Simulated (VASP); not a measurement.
Here is a VASP 6.6.1 calculation.

Contents of INCAR:

```
SYSTEM = Ni5C2
PREC = Accurate ; ENCUT = 520
EDIFF = 1E-6 ; ISMEAR = -1
SIGMA = 0.05 ; LREAL = .FALSE.
LASPH = .TRUE. ; NELM = 120
ALGO = Normal ; ISIF = 2
LWAVE = .FALSE. ; LCHARG = .FALSE.
ISPIN = 2 ; MAGMOM = 1 1 1 1 1 0 0
LORBIT = 11 ; LMAXMIX = 4
GGA = ML ; LUSE_VDW = .TRUE.
AGGAC = 0.0 ; ZAB_VDW = -1.8867
NBANDS = 42
```

File KPOINTS:

```
regular mesh
0
G
  12 12 1
  0 0 0
```

The input POSCAR:

```
Ni5C2
1.0
    2.4920000000      0.0000000000      0.0000000000
   -1.2460000000      2.1581353062      0.0000000000
    0.0000000000      0.0000000000     23.8360000000
Ni C
5 2
Direct
    0.0000000000      0.0000000000      0.2726967612
    0.3333333333      0.6666666667      0.3580298708
    0.6666666667      0.3333333333      0.4433629804
    0.0000000000      0.0000000000      0.5286960899
    0.3333333333      0.6666666667      0.6140291995
    0.3333333333      0.6666666667      0.7273032388
    0.6666666667      0.3333333333      0.7273032388
```

Potentials or basis: VASP PAW PBE potentials, release 64 (Ni, C).

Command:

```console
$ cat potpaw_PBE.64/Ni/POTCAR potpaw_PBE.64/C/POTCAR > POTCAR
$ mpirun -np 1 vasp_std > vasp.out
```

Task: What does it give for the net moment?

Result: 3.16 μB per cell.

Task: Predict the band gap on the k mesh.

Result: None (metal or under the smearing width).

Task: Predict the largest force.

Result: 0.338 eV/Å.

Forces in eV/Å, atoms in the order of the input:
```
Ni   0.000  0.000 -0.338
Ni   0.000  0.000 -0.095
Ni   0.000  0.000  0.019
Ni   0.000  0.000  0.057
Ni   0.000  0.000  0.005
C    0.000  0.000  0.066
C    0.000  0.000  0.286
```

Caveat: the PAW data sets were made with another functional, which shifts forces and pressure a little.

The vdW-DF2 single point behind this (7 atoms in its input) took 11 min (wall time) on one MPI rank of AMD EPYC 9R14 (Zen 4). The host was shared with other jobs, which can slow a run.
